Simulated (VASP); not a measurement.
OSZICAR of a VASP run on Ga₃₁MnAs₃₂:

OSZICAR:
```
       N       E                     dE             d eps       ncg     rms          rms(c)
DAV:   1    -0.318534902859E+03   -0.31853E+03   -0.22625E+01   672   0.129E+01    0.140E+01
DAV:   2    -0.318920908195E+03   -0.38601E+00   -0.13698E+00   784   0.328E+00    0.960E+00
DAV:   3    -0.319035503869E+03   -0.11460E+00   -0.14131E+00   752   0.515E+00    0.705E+00
DAV:   4    -0.319263992454E+03   -0.22849E+00   -0.23960E+00   736   0.731E+00    0.794E+00
DAV:   5    -0.320225835099E+03   -0.96184E+00   -0.11305E+01   752   0.154E+01    0.115E+01
DAV:   6    -0.323039461459E+03   -0.28136E+01   -0.13837E+01   736   0.166E+01    0.246E+01
DAV:   7    -0.349561402462E+03   -0.26522E+02   -0.18128E+02   752   0.634E+01    0.407E+01
DAV:   8    -0.374617431246E+03   -0.25056E+02   -0.93023E+01   800   0.344E+01    0.804E+01
DAV:   9    -0.379388681015E+03   -0.47712E+01   -0.70860E+02   736   0.108E+02    0.557E+01
DAV:  10    -0.349345897631E+03    0.30043E+02   -0.13288E+02   768   0.337E+01    0.589E+01
DAV:  11    -0.381632212284E+03   -0.32286E+02   -0.57850E+02   744   0.101E+02    0.577E+01
DAV:  12    -0.348853293313E+03    0.32779E+02   -0.11651E+02   736   0.339E+01    0.536E+01
DAV:  13    -0.375233992969E+03   -0.26381E+02   -0.78079E+02   784   0.970E+01    0.538E+01
DAV:  14    -0.336367157270E+03    0.38867E+02   -0.22881E+02   960   0.336E+01    0.560E+01
DAV:  15    -0.374954918211E+03   -0.38588E+02   -0.63811E+02   760   0.107E+02    0.552E+01
DAV:  16    -0.340062551054E+03    0.34892E+02   -0.18490E+02   840   0.351E+01    0.573E+01
DAV:  17    -0.372144496893E+03   -0.32082E+02   -0.87882E+02   808   0.108E+02    0.562E+01
DAV:  18    -0.332669235074E+03    0.39475E+02   -0.30157E+02   888   0.346E+01    0.567E+01
DAV:  19    -0.380253315403E+03   -0.47584E+02   -0.72148E+02   776   0.117E+02    0.564E+01
DAV:  20    -0.335789064863E+03    0.44464E+02   -0.18418E+02   840   0.349E+01    0.551E+01
DAV:  21    -0.374753942290E+03   -0.38965E+02   -0.77111E+02   792   0.108E+02    0.569E+01
DAV:  22    -0.335929837951E+03    0.38824E+02   -0.22618E+02   848   0.347E+01    0.566E+01
DAV:  23    -0.371013459019E+03   -0.35084E+02   -0.74102E+02   792   0.109E+02    0.572E+01
DAV:  24    -0.337308505092E+03    0.33705E+02   -0.28058E+02   824   0.348E+01    0.562E+01
DAV:  25    -0.378284428502E+03   -0.40976E+02   -0.73929E+02   792   0.112E+02    0.567E+01
DAV:  26    -0.337911572580E+03    0.40373E+02   -0.24349E+02   872   0.346E+01    0.548E+01
DAV:  27    -0.380949806090E+03   -0.43038E+02   -0.73408E+02   784   0.110E+02    0.565E+01
DAV:  28    -0.340864583311E+03    0.40085E+02   -0.25012E+02   880   0.344E+01    0.566E+01
DAV:  29    -0.378342659985E+03   -0.37478E+02   -0.72925E+02   792   0.107E+02    0.575E+01
DAV:  30    -0.338500196265E+03    0.39842E+02   -0.25290E+02   896   0.342E+01    0.564E+01
DAV:  31    -0.376235047639E+03   -0.37735E+02   -0.71390E+02   784   0.111E+02    0.572E+01
DAV:  32    -0.340475718305E+03    0.35759E+02   -0.27581E+02   864   0.347E+01    0.555E+01
DAV:  33    -0.378555307726E+03   -0.38080E+02   -0.71253E+02   784   0.110E+02    0.569E+01
DAV:  34    -0.339534292528E+03    0.39021E+02   -0.24614E+02   824   0.346E+01    0.558E+01
DAV:  35    -0.376011770057E+03   -0.36477E+02   -0.71122E+02   776   0.109E+02    0.566E+01
DAV:  36    -0.337882550610E+03    0.38129E+02   -0.25320E+02   888   0.350E+01    0.571E+01
DAV:  37    -0.381473186383E+03   -0.43591E+02   -0.73838E+02   776   0.114E+02    0.575E+01
DAV:  38    -0.338498162520E+03    0.42975E+02   -0.22717E+02   896   0.354E+01    0.571E+01
DAV:  39    -0.381208953551E+03   -0.42711E+02   -0.72125E+02   776   0.112E+02    0.573E+01
DAV:  40    -0.340210986191E+03    0.40998E+02   -0.22878E+02   864   0.347E+01    0.556E+01
DAV:  41    -0.376427375866E+03   -0.36216E+02   -0.71768E+02   800   0.106E+02    0.570E+01
DAV:  42    -0.337220822449E+03    0.39207E+02   -0.25159E+02   904   0.345E+01    0.572E+01
DAV:  43    -0.380055151702E+03   -0.42834E+02   -0.74503E+02   816   0.113E+02    0.577E+01
DAV:  44    -0.339390593175E+03    0.40665E+02   -0.24913E+02   848   0.350E+01    0.559E+01
DAV:  45    -0.379515253896E+03   -0.40125E+02   -0.73470E+02   792   0.111E+02    0.570E+01
DAV:  46    -0.339579236283E+03    0.39936E+02   -0.25939E+02   880   0.345E+01    0.560E+01
DAV:  47    -0.378904300327E+03   -0.39325E+02   -0.73360E+02   784   0.110E+02    0.572E+01
DAV:  48    -0.350804853775E+03    0.28099E+02   -0.26523E+02   896   0.347E+01    0.576E+01
DAV:  49    -0.409718548250E+03   -0.58914E+02   -0.12412E+03   920   0.118E+02    0.558E+01
DAV:  50    -0.639561260355E+03   -0.22984E+03   -0.72559E+02  1064   0.392E+01
   1 F= -.63956126E+03 E0= -.63956018E+03  d E =-.215314E-02  mag=    14.0623
```

Q: Which electronic solver shows in the log?

A: It is blocked Davidson (ALGO = Normal, or the opening steps of other solvers). The INCAR had ALGO = Normal.

Q: How was spin treated?

A: Collinear spin (ISPIN = 2): the summary line carries one mag value, 14.06 μB in the cell.

Q: Can the final energy be trusted as converged?

A: Convergence was not reached: the energy still jumps by tens of eV or more between steps, so neither it nor the moment of 14.06 μB is a usable result. It stopped with EDIFF = 1E-5, NELM = 50 (HSE06 screened hybrid, plane waves, VASP's PBE PAW potentials (set 64)). The supercell is sampled at Γ alone, which is coarse: total energies, pressure and levels can be off, energies of defects by several tenths of an eV. The INCAR sets a starting moment on the single Mn atom only (3 μB).

The cell is a supercell with a defect, built from GaAs (zinc blende): Mn_Ga. The cell's shape comes from a PBE relaxation.
